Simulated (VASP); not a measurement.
# CaBeBC (P3m1) in VASP: a series of runs, part 2 of 2

VASP 6.6.1. The steps go on from the part before.

### 5 Relaxation of cell and atoms, PBE+D3

INCAR

```
  PREC = Accurate
  ENCUT = 600
  EDIFF = 1E-6
  ISMEAR = -1
  SIGMA = 0.05
  LREAL = False
  LASPH = True
  NELM = 60
  ALGO = Normal
  ISIF = 3
  LWAVE = False
  LCHARG = False
  GGA = PE
  IVDW = 11
  IBRION = 2
  NSW = 40
  EDIFFG = -0.01
```

KPOINTS

```
regular mesh
0
Gamma
  7 7 4
```

POSCAR

```
CaBeBC
1.0
    3.3087300000      0.0000000000      0.0000000000
   -1.6543600000      2.8654400000      0.0000000000
    0.0000000000      0.0000000000      5.1304400000
Ca Be B C
1 1 1 1
Direct
    0.3333300000      0.6666700000      0.5285500000
    0.0000000000      0.0000000000      0.9787300000
    0.6666700000      0.3333300000      0.1480200000
    0.6666700000      0.3333300000      0.8683300000
```

Potentials or basis: VASP PAW PBE potentials, release 64 (Ca_sv, Be, B, C).

Run with:

```bash
$ cat potpaw_PBE.64/Ca_sv/POTCAR potpaw_PBE.64/Be/POTCAR potpaw_PBE.64/B/POTCAR potpaw_PBE.64/C/POTCAR > POTCAR
$ mpirun -np 1 vasp_std > vasp.out
```

OUTCAR:

```text
PREC = Accurate
   ENCUT = 600
   EDIFF = 1E-6
   ISMEAR = -1
   LREAL = False
   LASPH = True
   NELM = 60
   ISIF = 3
   GGA = PE
   IVDW = 11
   IBRION = 2
   NSW = 40
   EDIFFG = -0.01
 IVDW          = 11

 ion  position               nearest neighbor table
   1  0.333  0.667  0.529-   4 2.59   4 2.59   4 2.59
   2  0.000  0.000  0.979-   4 1.99   4 1.99   4 1.99   3 2.10   3 2.10   3 2.10
   3  0.667  0.333  0.148-   4 1.43   2 2.10   2 2.10   2 2.10
   4  0.667  0.333  0.868-   3 1.43   2 1.99   2 1.99   2 1.99   1 2.59   1 2.59   1 2.59

  LATTYP: Found a hexagonal cell.
 ALAT       =     3.3087300000
 C/A-ratio  =     1.5505768074

  Lattice vectors:

 A1 = (   3.3087300000,   0.0000000000,   0.0000000000)
 A2 = (  -1.6543600000,   2.8654400000,   0.0000000000)
 A3 = (   0.0000000000,   0.0000000000,   5.1304400000)

Analysis of symmetry for initial positions (statically):
[... 398 lines left out ...]

  energy without entropy =      -21.54593713  energy(sigma->0) =      -21.54854783

 E-fermi :   4.5296     XC(G=0): -10.4136

 val. band max:        4.4356844056   @ k =  -0.4286   0.4286   0.0000
 cond. band min:       4.5863818861   @ k =  -0.2857  -0.1429   0.2500
 fundamental gap:      0.1506974805
 Fermi energy:         4.5296181625

 k-point     1 :       0.0000    0.0000    0.0000
  band No.  band energies     occupation
      1     -35.3138      2.00000
      2     -16.4167      2.00000
      3     -16.1138      2.00000
      4     -16.1138      2.00000
      5      -8.5009      2.00000
      6      -0.9342      2.00000
      7       0.6242      2.00000
      8       3.1145      2.00000
      9       3.1145      2.00000
     10       6.9756      0.00000
     11       9.0275      0.00000
     12       9.0276      0.00000
     13       9.3033      0.00000
[... 354 lines left out ...]
  band No.  band energies     occupation
      1     -35.2579      2.00000
      2     -16.5217      2.00000
      3     -16.3301      2.00000
      4     -16.2009      2.00000
      5      -7.7463      2.00000
      6      -0.8745      2.00000
      7       0.1345      2.00000
      8       2.1817      2.00000
      9       2.7079      2.00000
     10       5.1383      0.00001
     11       7.1999      0.00000
     12       8.2201      0.00000
     13       9.3923      0.00000

 [... further k-points ...]

------------------------ aborting loop because EDIFF is reached ----------------------------------------

 Edisp (eV)   -0.66431

 E8    (eV) :    -0.3524
[... 27 lines left out ...]
  FREE ENERGIE OF THE ION-ELECTRON SYSTEM (eV)
  ---------------------------------------------------
  free  energy   TOTEN  =       -22.2154714395 eV

  energy  without entropy=      -22.2102500318  energy(sigma->0) =      -22.21286074

 reached required accuracy - stopping structural energy minimisation
```

OSZICAR:

```text
N       E                     dE             d eps       ncg     rms          rms(c)
DAV:   1     0.132537011866E+03    0.13254E+03   -0.10155E+04  1560   0.149E+03
DAV:   2    -0.141265164016E+02   -0.14666E+03   -0.14374E+03  1780   0.361E+02
DAV:   3    -0.233775483942E+02   -0.92510E+01   -0.91347E+01  3001   0.836E+01
DAV:   4    -0.235807094049E+02   -0.20316E+00   -0.20299E+00  2088   0.103E+01
[... 67 lines left out ...]
   9 F= -.22215467E+02 E0= -.22212855E+02  d E =-.120352E-04
       N       E                     dE             d eps       ncg     rms          rms(c)
DAV:   1    -0.215511602287E+02    0.70126E-04   -0.29125E-04  1560   0.161E-01    0.721E-03
DAV:   2    -0.215511588144E+02    0.14143E-05   -0.99871E-06  2120   0.306E-02    0.368E-03
DAV:   3    -0.215511585353E+02    0.27908E-06   -0.14888E-06   970   0.992E-03
  10 F= -.22215471E+02 E0= -.22212861E+02  d E =-.492806E-05
```

Wall time 2.5 min (1 thread of Intel Xeon Platinum 8488C (Sapphire Rapids), shared host); peak memory 0.24 GiB.

What came out:

```yaml
Free_energy: -22.2155 eV
Relaxed_volume: 11.88 Å³/atom
Relaxed_cell: a = 3.279 Å, b = 3.279 Å, c = 5.104 Å, α = 90.00°, β = 90.00°, γ = 120.00°
Space_group_after_relaxing_to_0.05_Å: P3m1 (No. 156)
Energy_gained_by_relaxing: 1.9 meV/atom
Ionic_steps: 10
Pressure_after_relaxing: 0.0 GPa
Band_gap_on_the_k_mesh: none (metal or under the smearing width)
Dispersion_energy_per_atom: -0.166 eV
```

Forces on the atoms (eV/Å):
```
Ca   0.000  0.000  0.002
Be   0.000  0.000 -0.002
B    0.000  0.000  0.002
C    0.000  0.000 -0.003
```

Step by step:
```tsv
step	energy change (eV)	largest force (eV/Å)	pressure (GPa)	volume (Å³)
1	0.0000	0.0450	-2.08	48.64
2	-0.0070	0.2053	0.26	47.54
3	-0.0070	0.1973	0.16	47.59
4	-0.0029	0.5731	-0.33	47.34
5	-0.0076	0.0218	0.02	47.53
6	-0.0076	0.0170	0.00	47.54
7	-0.0077	0.0126	-0.03	47.55
8	-0.0077	0.0150	0.02	47.53
9	-0.0077	0.0172	0.02	47.53
10	-0.0077	0.0029	0.02	47.52
```

Final structure:
```
Ca Be B C
1.0
     3.27913    0.00000    0.00000
    -1.63956    2.83980    0.00000
     0.00000    0.00000    5.10356
Ca Be B C
1 1 1 1
Cartesian
  0.0000 1.8932 2.6977
  -1.6396 2.8398 4.9901
  1.6396 0.9466 0.7612
  1.6396 0.9466 4.4306
```

Caveat: pairwise dispersion overbinds metals, which lowers pressure and volume.

### 6 The runs side by side

| level | gap on the mesh (eV) | pressure (GPa) | relaxed volume (Å³/atom) |
| --- | --- | --- | --- |
| vdW-DF-cx | none | 0.0 | 12.04 |
| PBE | none | 0.0 | 12.19 |
| PBE+D2 | none | 0.0 | 11.77 |
| PBE+D3 | none | 0.0 | 11.88 |

Alike in all rows: task relaxation of cell and atoms; potentials or basis VASP PAW PBE potentials, release 64 (Ca_sv, Be, B, C); no spin polarisation; cell relaxed; k mesh 7 × 7 × 4; cutoff (eV) 600; smearing fermi-dirac 0.05 eV.

Caveats: pairwise dispersion overbinds metals, which lowers pressure and volume (some runs); the PAW data sets were made with another functional, which shifts forces and pressure a little (some runs); atom-pairwise D2, TS and ULG terms overbind metals (some runs).

Absolute energies hang on the potentials; compare differences alone.
